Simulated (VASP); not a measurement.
Runs of VASP 6.6.1 on AlVN (an interface model). The cell holds a interface, 12 atoms: a = 2.912 Å, b = 2.912 Å, c = 26.033 Å, α = 90.00°, β = 90.00°, γ = 90.00°. The cell was built by a generator and needn't be a form met in nature.

```csv
task,level,cell,k mesh,dipole correction,atoms held fixed (from 0),mesh quality,gap on the mesh (eV),largest force (eV/Å)
work function,PBE,as given,17 × 17 × 1,yes,-,not flagged,none,1.99
work function,PBE+D3(BJ),as given,11 × 11 × 1,yes,-,not flagged,none,2.15
work function,PBE,as given,11 × 11 × 1,yes,-,not flagged,none,(a)
relaxation of the atoms,PBE,atoms relaxed,11 × 11 × 1,yes,"[0, 4]",not flagged,none,-
work function,PBE,as given,11 × 11 × 1,no,-,not flagged,none,1.97
work function,PBE,as given,4 × 4 × 1,yes,-,coarse,none,1.97
```

Alike in all rows: potentials or basis VASP PAW PBE potentials, release 64 (V_sv, N, Al); no spin polarisation; cutoff (eV) 520; smearing methfessel-paxton 0.1 eV.

Fill in the values left out.

(a) 1.98.

Caveats: some runs use coarse meshes; the run has no spin polarisation.

A gap of «none» marks a metal or a gap under the smearing width.

Timing: 6 timed runs behind this took 77 s to 29 min of wall time each (median 3 min), on 4 MPI ranks of AMD EPYC 9R45 (Zen 5). Among them: PBE relaxation, 29 min. Launch command: `mpirun -np 4 vasp_std > vasp.out`. The hosts were shared, so the times are rough.
